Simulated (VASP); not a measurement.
Output of a VASP run:

### OSZICAR
```
       N       E                     dE             d eps       ncg     rms          rms(c)
DAV:   1     0.610174900006E+02    0.61017E+02   -0.51255E+03   672   0.997E+02
DAV:   2    -0.653345103502E+00   -0.61671E+02   -0.57030E+02   864   0.135E+02
DAV:   3    -0.530488435283E+01   -0.46515E+01   -0.44657E+01   872   0.393E+01
DAV:   4    -0.540332476046E+01   -0.98440E-01   -0.98283E-01   812   0.616E+00
DAV:   5    -0.540478329911E+01   -0.14585E-02   -0.14584E-02   840   0.949E-01    0.471E+00
DAV:   6    -0.470373911288E+01    0.70104E+00   -0.13171E+00   764   0.560E+00    0.261E+00
DAV:   7    -0.464965045949E+01    0.54089E-01   -0.61453E-01   792   0.425E+00    0.109E+00
DAV:   8    -0.466743429340E+01   -0.17784E-01   -0.52866E-02   712   0.193E+00    0.122E-01
DAV:   9    -0.466747114080E+01   -0.36847E-04   -0.67146E-04   868   0.219E-01    0.500E-02
DAV:  10    -0.466786199578E+01   -0.39085E-03   -0.84517E-04   732   0.287E-01    0.120E-02
DAV:  11    -0.466788570775E+01   -0.23712E-04   -0.63621E-05   800   0.724E-02    0.482E-03
DAV:  12    -0.466789316632E+01   -0.74586E-05   -0.12944E-05   772   0.390E-02    0.263E-03
DAV:  13    -0.466789405902E+01   -0.89270E-06   -0.24503E-06   768   0.174E-02
   1 F= -.46678941E+01 E0= -.46680017E+01  d E =-.466789E+01
       N       E                     dE             d eps       ncg     rms          rms(c)
DAV:   1    -0.466801483922E+01   -0.12167E-03   -0.71499E-04   728   0.169E-01    0.137E-02
DAV:   2    -0.466800579967E+01    0.90396E-05   -0.33032E-05   804   0.365E-02    0.905E-03
DAV:   3    -0.466800257856E+01    0.32211E-05   -0.12144E-05   800   0.173E-02    0.214E-03
DAV:   4    -0.466800309093E+01   -0.51237E-06   -0.46801E-07   384   0.504E-03
   2 F= -.46680031E+01 E0= -.46681113E+01  d E =-.109032E-03
       N       E                     dE             d eps       ncg     rms          rms(c)
DAV:   1    -0.466817110098E+01   -0.16852E-03   -0.37429E-03   704   0.385E-01    0.316E-02
DAV:   2    -0.466812289765E+01    0.48203E-04   -0.17368E-04   788   0.836E-02    0.210E-02
DAV:   3    -0.466810414040E+01    0.18757E-04   -0.66146E-05   784   0.403E-02    0.494E-03
DAV:   4    -0.466810491851E+01   -0.77811E-06   -0.27587E-06   720   0.117E-02
   3 F= -.46681049E+01 E0= -.46682125E+01  d E =-.210859E-03
```

OUTCAR:
```
------------------------ aborting loop because EDIFF is reached ----------------------------------------
  FORCE on cell =-STRESS in cart. coord.  units (eV):
  Direction    XX          YY          ZZ          XY          YZ          ZX
  --------------------------------------------------------------------------------------
  Total        0.0617554      0.0617554      0.0497677     -0.0000000      0.0000000      0.0000000
  in kB        0.6984156      0.6984157      0.5628417     -0.0000000      0.0000000      0.0000000
  external PRESSURE =       0.6532243 kB  Pullay stress =       0.0000000 kB
  volume of cell :      141.67
      direct lattice vectors                 reciprocal lattice vectors
     2.334017336 -4.042636781  0.000000000     0.214222916 -0.123681653 -0.000000000
     2.334017336  4.042636781 -0.000000000     0.214222916  0.123681653 -0.000000000
     0.000000000  0.000000000  7.507107719     0.000000000  0.000000000  0.133207094
 POSITION                                       TOTAL-FORCE (eV/Angst)
 -----------------------------------------------------------------------------------
      0.00000      0.00000      0.00000         0.000000     -0.000000     -0.000000
      2.33402      1.34755      4.73839        -0.000000      0.000000     -0.016758
      2.33402     -1.34755      2.76872         0.000000     -0.000000      0.016758
      2.33402      1.34755      1.73900        -0.000000     -0.000000     -0.004469
      2.33402     -1.34755      5.76811        -0.000000     -0.000000      0.004469
 -----------------------------------------------------------------------------------
    total drift:                               -0.000000     -0.000000      0.000000
  FREE ENERGIE OF THE ION-ELECTRON SYSTEM (eV)
  ---------------------------------------------------
  free  energy   TOTEN  =        -4.6681049185 eV

  energy  without entropy=       -4.6684275314  energy(sigma->0) =       -4.66821246

 reached required accuracy - stopping structural energy minimisation
```
(Selected blocks of OUTCAR.)

POSCAR:
```
Mg3Sb2
1
    2.3370549256    -4.0478980418     0.0000000000
    2.3370549256     4.0478980418    -0.0000000000
   -0.0000000000    -0.0000000000     7.5036314491
Mg Sb
3 2
Direct
  0.0000000000   0.0000000000   0.0000000000
  0.3333330000   0.6666670000   0.6318001597
  0.6666670000   0.3333330000   0.3681998403
  0.3333330000   0.6666670000   0.2314143969
  0.6666670000   0.3333330000   0.7685856031
```

Reconstruct the remaining input files.

Several could match; the one computed here: the input of the run itself, vdW-DF2, plane waves, VASP's PBE PAW potentials (set 64).

**INCAR**
```
SYSTEM = Mg3Sb2
PREC = Accurate
ENCUT = 520
EDIFF = 1E-6
NELM = 100
ALGO = Normal
LREAL = .FALSE.
LASPH = .TRUE.
ISMEAR = 1
SIGMA = 0.1
GGA = ML
ZAB_VDW = -1.8867
LUSE_VDW = .TRUE.
AGGAC = 0.0
LMAXMIX = 4
LWAVE = .FALSE.
LCHARG = .FALSE.
IBRION = 2
ISIF = 3
NSW = 60
EDIFFG = -0.02
```

KPOINTS:
```
Automatic mesh
0
Gamma
7 7 4
0 0 0
```

POTCAR, in this order: Mg Sb (PBE.64 set). Program: vasp_std.

The compound is Mg3Sb2 in the a-la2o3 structure. This run relaxes it. Symmetry was kept, so distortions that lower it aren't found. The start is the result of an earlier pass.
